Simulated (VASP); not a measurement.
Consider the following.

```yaml
crystal:
  lattice:
    - [5.67082, 0.00000, 0.00000]
    - [0.00000, 5.67082, 0.00000]
    - [0.00000, 0.00000, 5.66948]
  atoms:
    - { symbol: Ga, position: [0.00000, 0.00000, 0.00000] }
    - { symbol: Ga, position: [0.50000, 0.50000, 0.00000] }
    - { symbol: As, position: [0.25000, 0.25000, 0.25001] }
    - { symbol: As, position: [0.75000, 0.75000, 0.25001] }
    - { symbol: As, position: [0.75000, 0.25000, 0.74999] }
    - { symbol: As, position: [0.25000, 0.75000, 0.74999] }
    - { symbol: Al, position: [0.50000, 0.00000, 0.50000] }
    - { symbol: Al, position: [0.00000, 0.50000, 0.50000] }
```

Computed with PBEsol GGA, VASP's PBE PAW potentials (set 64) (plane waves; VASP). Settings: 400 eV cut-off, 5×5×5 Γ-centred mesh, tetrahedra with Blöchl corrections, potentials Ga_d As Al.

Question: Tabulate the total density of states (states/eV per cell) against energy (eV; zero at the valence-band maximum or, without a gap, the Fermi level).

Answer: 
```
E (eV)  DOS (states/eV)
------  ---------------
-9.95              0.01
-9.75              0.00
-9.44              0.00
-9.24              0.00
-8.93              0.00
-8.73              0.00
-8.52              0.00
-8.22              0.00
-8.01              0.00
-7.71              0.00
-7.50              0.00
-7.30              0.00
-6.99              0.00
-6.79              0.00
-6.58              0.04
-6.28              2.70
-6.07              4.62
-5.77              4.56
-5.56              2.31
-5.36              2.94
-5.05              2.97
-4.85              2.79
-4.54              1.61
-4.34              1.21
-4.13              1.02
-3.83              1.33
-3.62              1.51
-3.32              6.31
-3.11              5.85
-2.91              4.39
-2.60              4.63
-2.40              6.57
-2.19              7.67
-1.89              5.08
-1.68              6.25
-1.38              7.77
-1.17              4.27
-0.97              3.50
-0.66              3.91
-0.46              1.29
-0.15              0.40
0.05               0.00
0.26               0.00
0.56               0.00
0.77               0.00
1.07               0.01
1.28               0.09
1.48               0.46
```
Within 2 eV below the valence-band maximum the largest weight inside VASP's projection spheres is As p, then Ga p.

The structure was generated: Al2Ga2As4 was put into an ordered model structure (P-4m2), which need not be its known phase. It was relaxed first.
